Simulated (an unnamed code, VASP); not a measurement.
# Cross-check of Te2Pt between VASP and the unnamed code, part 3 of 3

Wanted: the spread between two codes on one cell, functional and k mesh. The cell is taken from a series of runs on this material, whose earlier steps may have relaxed, scaled, displaced or heated it; both programs get it as it stands.

VASP 6.6.1 and the unnamed code.

So far: Set-up; the unnamed code: zone-centre phonons, LDA, pair 1; VASP: zone-centre phonons, LDA, pair 1; Side by side.

## Step 5: VASP: zone-centre phonons, LDA, pair 2

Level of this step: LDA; plane waves and PAW (Pt, Te) (VASP).

Second derivatives magnify differences that forces hide, and they need a tight electronic threshold.

The input, INCAR:

```
SYSTEM = Te2Pt
PREC = Accurate
ENCUT = 500
EDIFF = 1E-08
NELM = 120
ISMEAR = 0
SIGMA = 0.01
LREAL = .FALSE.
ALGO = Normal
GGA = PW92
NBANDS = 17
LASPH = .TRUE.
LORBIT = 11
LWAVE = .FALSE.
LCHARG = .FALSE.
ISIF = 2
IBRION = 8
GGA_COMPAT = .FALSE.
EFERMI = MIDGAP
NELMDL = -8
KPAR = 2
```

The input, POSCAR:

```
Te2Pt
1.0
    3.9374991884      0.0000000000      0.0000000000
   -1.9687495942      3.4099743245      0.0000000000
    0.0000000000      0.0000000000     30.4240000000
Pt Te
1 2
Direct
    0.0000000000      0.0000000000      0.3286878780
    0.3333333333      0.6666666667      0.3738433235
    0.6666666667      0.3333333333      0.2835324325
```

The input, KPOINTS:

```
Automatic mesh
0
Gamma
9 9 1
0 0 0
```

Potentials, in the order of the species: Pt and Te (LDA family, release 64).

On the command line:

```console
mpirun -np 2 vasp_std
```

Numbers of over 12 decimals in the logs are rounded to 6 here.

What it wrote:

```text
[banner, memory and clock lines left out]
running    2 mpi-ranks, on    1 nodes
[...]
[... a notice as in an earlier step ...]

 LDA part: xc-table for (Slater(with rela. corr.)+PW92), standard interpolation
 POSCAR, INCAR and KPOINTS ok, starting setup
[...]
entering main loop
       N       E                     dE             d eps       ncg     rms          rms(c)
DAV:   1     0.162381461431E+03    0.16238E+03   -0.62656E+03   408   0.857E+02
DAV:   2     0.315833441463E+01   -0.15922E+03   -0.14930E+03   633   0.146E+02
DAV:   3    -0.160934491832E+02   -0.19252E+02   -0.19103E+02   512   0.643E+01
DAV:   4    -0.165371091434E+02   -0.44366E+00   -0.44285E+00   613   0.110E+01
[...]
DAV:  30    -0.159572957827E+02   -0.17500E-07    0.34126E-10   436   0.302E-05    0.446E-05
DAV:  31    -0.159572957980E+02   -0.15375E-07    0.29762E-10   375   0.570E-05    0.147E-05
DAV:  32    -0.159572958024E+02   -0.43394E-08    0.33212E-10   384   0.148E-05
   1 F= -.15957296E+02 E0= -.15957296E+02  d E =0.000000E+00
[...]
RMM:   8    -0.424615475940E-01    0.25630E-06    0.79733E-08  2535   0.263E-04    0.108E-04
RMM:   9    -0.424615369647E-01    0.10629E-07    0.20950E-08  2539   0.943E-05    0.394E-05
RMM:  10    -0.424615320435E-01    0.49212E-08   -0.10563E-08  2509   0.426E-05    0.700E-06
 first order change of Fermi-energy   0.42155E+00
 force on displaced ion       2 direction 1 :  -7.744  -0.001   0.001
 Linear response progress:
  Degree of freedom:   4/  4
       N       E                     dE             d eps       ncg     rms          rms(c)
RMM:   1    -0.776164129972E-01   -0.77616E-01    0.30729E-02   937   0.107E+00
RMM:   2    -0.766330517400E-01    0.98336E-03   -0.18119E-03   672   0.233E-01    0.156E-01
RMM:   3    -0.764614405664E-01    0.17161E-03   -0.15520E-04   701   0.651E-02    0.106E-01
RMM:   4    -0.763246471682E-01    0.13679E-03   -0.10343E-04   735   0.468E-02    0.193E-02
[...]
RMM:  18    -0.763462899755E-01   -0.11076E-07   -0.13011E-09   747   0.161E-05    0.275E-06
RMM:  19    -0.763463010339E-01   -0.11058E-07    0.16680E-09   701   0.132E-05    0.512E-06
RMM:  20    -0.763463059184E-01   -0.48845E-08    0.88133E-09   656   0.673E-06    0.166E-06
 first order change of Fermi-energy  -0.34832E-01
 force on displaced ion       2 direction 3 :   0.000  -0.000  -9.518
 Linear response finished
```

Parts of OUTCAR (step 5):

```text
  Total        0.0748272      0.0748272      0.0601258     -0.0000000      0.0000000      0.0000000
  in kB        0.2934825      0.2934825      0.2358214     -0.0000000      0.0000000      0.0000000
  external PRESSURE =       0.2742622 kB  Pullay stress =       0.0000000 kB

 POSITION                                       TOTAL-FORCE (eV/Angst)
 -----------------------------------------------------------------------------------
      0.00000      0.00000     10.00000         0.000000      0.000000     -0.000000
     -0.00000      2.27332     11.37381        -0.000000     -0.000000      0.027649
      1.96875      1.13666      8.62619         0.000000      0.000000     -0.027649
 -----------------------------------------------------------------------------------
    total drift:                               -0.000000     -0.000000      0.000003

[... 2 further parts left out ...]
```

## Step 6: unnamed code: zone-centre phonons, LDA, pair 2

The same cell, functional (in two slightly different forms) and mesh now go to the unnamed code, which takes its cutoff from its data sets.

The cell is taken from a series of runs on this material, whose earlier steps may have relaxed, scaled, displaced or heated it; both programs get it as it stands.

The input, input.yaml:

```yaml
crystal:
  lattice:
    - [3.9374991884, 0.0, 0.0]
    - [-1.9687495942, 3.4099743245, 0.0]
    - [0.0, 0.0, 30.424]
  atoms:
    - { symbol: Pt, position: [0.0, 0.0, 0.328687878] }
    - { symbol: Te, position: [0.3333333333, 0.6666666667, 0.3738433235] }
    - { symbol: Te, position: [0.6666666667, 0.3333333333, 0.2835324325] }
  periodic: [true, true, false]
kpoints:
  mp_grid: { grid: [9, 9, 1] }
hamiltonian:
  xc: lda
  pseudopotentials: { kind: paw, paw: { folder: soft_1 }, xc_functional: pbe }
scf:
  occupations: { method: fixed }
output:
  eigenvalues: true
phonons:
  method: dfpt
```

On the command line:

```console
dft run input.yaml --threads 4 --pin off --max-ram 16384MiB --backend cpu --events-out ev --progress --plain --runs-dir out
```

What it wrote:

```text
[...]
Crystal: 3 atoms, lattice volume = 408.496 Å³
Basis set: ecut = 420 eV, 8093 PW (Γ), exchange–correlation on 54×54×432 points (8 copies of the dense FFT grid, shifted against one another)
Bands: 30, of which v1, the nominal top of the filled ones, is band 25 counted from 1 (24 counted from 0)
Symmetry: 12 space group operations
[...]
k-point 24: bands = [... 21 lower, -8.0177, -7.1361, -6.8871, -5.7118, -4.2229, -3.2660, -0.2931, 0.2390, ... 1 higher]
  ° read free of the cell's end (the report's vacuum.weakly_bound_levels)
[...]
ASR residual: 9.275e-5 → 0.000e0 eV/Å²; symmetrization residual: 1.467e-4 eV/Å²
[...]
ASR residual per site (eV/Å²): 9.28e-5 1.15e-6 1.16e-5
  Γ frequencies (cm⁻¹): 0.00 0.00 0.00 134.21 134.21 159.33 185.52 185.52 185.61
[...]
[key lines of the parts left out:]
SCF converged after 10 iterations
Free energy (F): -25901.665661 eV
Fermi energy:    -4.909941 eV
```

Elapsed: 67 s, on 4 threads of Arm Neoverse V2, shared host; peak memory 1.4 GiB.

## Step 7: Comparison

What differs besides the data sets and the points named for the pairs above, as far as they apply: the data sets hold 50 valence electrons in the unnamed code (on its PAW soft_1 files) and 22 in VASP. Total energies have different zeros and are not compared.

Compared:

```tsv
quantity	unnamed code	VASP	difference
optical mode 1 to 2 (cm⁻¹)	134.2	134.5	-0.20 %
optical mode 3 (cm⁻¹)	159.3	160.0	-0.39 %
optical mode 4 to 5 (cm⁻¹)	185.5	185.6	-0.05 %
optical mode 6 (cm⁻¹)	185.6	185.9	-0.17 %
```

Modes are paired by rising frequency, not by their patterns, so a pair may set unlike modes beside each other; they are those without the splitting of longitudinal modes. Where the cell holds vacuum, a pressure given here is an average over it and none of the material.

## Step 8: Results

* r.m.s. difference of the optical zone-centre modes, each program's sorted by frequency (zone-centre phonons, LDA, pair 1): 0.28 cm⁻¹
* r.m.s. difference of the optical zone-centre modes, each program's sorted by frequency (zone-centre phonons, LDA, pair 2): 0.33 cm⁻¹

The r.m.s. difference of the optical zone-centre modes, each program's sorted by frequency is 0.28 cm⁻¹ (zone-centre phonons, LDA, pair 1). The data sets hold unlike numbers of valence electrons (50 in the unnamed code and 22 in VASP), so part of the differences may come from the potentials. How closely two codes agree says nothing of how well the functional describes the real material.

[Lines on the potential files, build, host, timing and source positions are cut from VASP's logs without a mark.]

[Logs are printed without paths, hosts, clocks, repeated set-up lines and the standing remarks that a program may print on its own settings, such as how far it seeks lower states.]

[Hosts, paths, dates, database ids (printed as entryN), source tags and the programs' standing remarks are cut or masked in the printed files.]

[VASP runs that did not converge can be left out without a line of their own.]
